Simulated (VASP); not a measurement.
These are PBEsol GGA, VASP's PBE PAW potentials (set 64) (plane waves; VASP 6.6.1) values and carry that method's errors.

VASP ran on this input.

**POSCAR**
```
HgTe
1
    6.3719943834     0.0000000000     0.0000000000
    0.0000000000     4.6102888539     0.0000000000
    0.0000000000     0.0000000000     4.6657857900
Hg Te
2 2
Direct
  0.0014362765   0.0000000000   0.0000000000
  0.5014362765   0.5000000000   0.5000000000
  0.2485637235   0.0000000000   0.5000000000
  0.7485637235   0.5000000000   1.0000000000
```

INCAR:
```
SYSTEM = HgTe
PREC = Accurate
ENCUT = 500
EDIFF = 1E-6
NELM = 100
ALGO = Normal
LREAL = .FALSE.
LASPH = .TRUE.
ISMEAR = 1
SIGMA = 0.1
GGA = PS
LMAXMIX = 6
LWAVE = .FALSE.
LCHARG = .FALSE.
IBRION = 2
ISIF = 3
NSW = 30
EDIFFG = -0.01
LATTICE_CONSTRAINTS = .FALSE. .FALSE. .TRUE.
```

**KPOINTS**
```
Automatic
0
gamma
 5 7 7
0 0 0
```

POTCAR, in this order: Hg Te (PBE.64 set). Program: vasp_std.

What VASP printed:

File OUTCAR:
```
 ion  position               nearest neighbor table
   1  0.001  0.000  0.000-   4 2.81   4 2.81   3 2.81   3 2.81
   2  0.501  0.500  0.500-   3 2.81   3 2.81   4 2.81   4 2.81
   3  0.249  0.000  0.500-   2 2.81   2 2.81   1 2.81   1 2.81
   4  0.749  0.500  0.000-   1 2.81   1 2.81   2 2.81   2 2.81
  LATTYP: Found a simple orthorhombic cell.
 ALAT       =     4.6102888539
 B/A-ratio  =     1.0120376267
 C/A-ratio  =     1.3821247617
 Subroutine PRICEL returns following result:
  LATTYP: Found a body centered orthorhombic cell.
 ALAT       =     4.6102888539
 B/A-ratio  =     1.0120376267
 C/A-ratio  =     1.3821247617
 Subroutine GETGRP returns: Found  4 space group operations
The static configuration has the point symmetry C_2v.
The dynamic configuration has the point symmetry C_2v.
 Subroutine INISYM returns: Found  4 space group operations
 Subroutine IBZKPT returns following result:
 Found     48 irreducible k-points:

 Following reciprocal coordinates:
            Coordinates               Weight
  0.000000  0.000000  0.000000      1.000000
  0.200000  0.000000  0.000000      2.000000
  0.400000  0.000000  0.000000      2.000000
  0.000000  0.142857  0.000000      2.000000
  0.200000  0.142857  0.000000      4.000000
  0.400000  0.142857  0.000000      4.000000
  0.000000  0.285714  0.000000      2.000000
  0.200000  0.285714  0.000000      4.000000
  0.400000  0.285714  0.000000      4.000000
  0.000000  0.428571  0.000000      2.000000
  0.200000  0.428571  0.000000      4.000000
  0.400000  0.428571  0.000000      4.000000
  0.000000  0.000000  0.142857      2.000000
  0.200000  0.000000  0.142857      4.000000
  0.400000  0.000000  0.142857      4.000000
  0.000000  0.142857  0.142857      4.000000
  0.200000  0.142857  0.142857      8.000000
...
```

### OSZICAR
```
       N       E                     dE             d eps       ncg     rms          rms(c)
DAV:   1     0.230361749089E+03    0.23036E+03   -0.15557E+04  2112   0.137E+03
DAV:   2     0.298508582389E+01   -0.22738E+03   -0.22093E+03  2346   0.311E+02
DAV:   3    -0.904925054739E+01   -0.12034E+02   -0.11966E+02  2466   0.718E+01
DAV:   4    -0.921083913962E+01   -0.16159E+00   -0.16148E+00  2700   0.771E+00
DAV:   5    -0.921235749383E+01   -0.15184E-02   -0.15183E-02  2520   0.784E-01    0.108E+01
DAV:   6    -0.876331506518E+01    0.44904E+00   -0.12503E+00  2310   0.131E+01    0.838E+00
DAV:   7    -0.875224580075E+01    0.11069E-01   -0.40480E-01  2244   0.381E+00    0.294E+00
DAV:   8    -0.874574402471E+01    0.65018E-02   -0.50676E-02  2262   0.241E+00    0.907E-01
DAV:   9    -0.874568228450E+01    0.61740E-04   -0.44805E-03  2382   0.715E-01    0.289E-01
DAV:  10    -0.874558122169E+01    0.10106E-03   -0.54199E-04  2432   0.230E-01    0.529E-02
DAV:  11    -0.874559286582E+01   -0.11644E-04   -0.23657E-04  2246   0.133E-01    0.524E-02
DAV:  12    -0.874558791074E+01    0.49551E-05   -0.20805E-05  2370   0.451E-02    0.385E-02
DAV:  13    -0.874558592406E+01    0.19867E-05   -0.16697E-05  2298   0.290E-02    0.215E-02
DAV:  14    -0.874558632403E+01   -0.39997E-06   -0.18979E-06  1814   0.949E-03
   1 F= -.87455863E+01 E0= -.87455979E+01  d E =-.874559E+01
```

OUTCAR:
```
------------------------ aborting loop because EDIFF is reached ----------------------------------------
  FORCE on cell =-STRESS in cart. coord.  units (eV):
  Direction    XX          YY          ZZ          XY          YZ          ZX
  --------------------------------------------------------------------------------------
  Total        0.5343295      0.4071818      0.0039370      0.0000000      0.0000000      0.0000000
  in kB        6.2458482      4.7596015      0.0460202      0.0000000      0.0000000      0.0000000
  external PRESSURE =       3.6838233 kB  Pullay stress =       0.0000000 kB
  volume of cell :      137.07
      direct lattice vectors                 reciprocal lattice vectors
     6.371994383  0.000000000  0.000000000     0.156936736  0.000000000  0.000000000
     0.000000000  4.610288854  0.000000000     0.000000000  0.216906149  0.000000000
     0.000000000  0.000000000  4.665785790     0.000000000  0.000000000  0.214326170
 POSITION                                       TOTAL-FORCE (eV/Angst)
 -----------------------------------------------------------------------------------
      0.00915      0.00000      0.00000        -0.004213      0.000000      0.000000
      3.19515      2.30514      2.33289        -0.004213     -0.000000      0.000000
      1.58385      0.00000      2.33289         0.004213      0.000000      0.000000
      4.76984      2.30514      0.00000         0.004213      0.000000      0.000000
 -----------------------------------------------------------------------------------
    total drift:                               -0.001122     -0.000000      0.000001
  FREE ENERGIE OF THE ION-ELECTRON SYSTEM (eV)
  ---------------------------------------------------
  free  energy   TOTEN  =        -8.7455863240 eV

  energy  without entropy=       -8.7456210069  energy(sigma->0) =       -8.74559789

 reached required accuracy - stopping structural energy minimisation
```
(Selected blocks of OUTCAR.)

The compound is HgTe in the zinc blende structure. This cell is a film held at an in-plane strain of -2 % and +0 %.
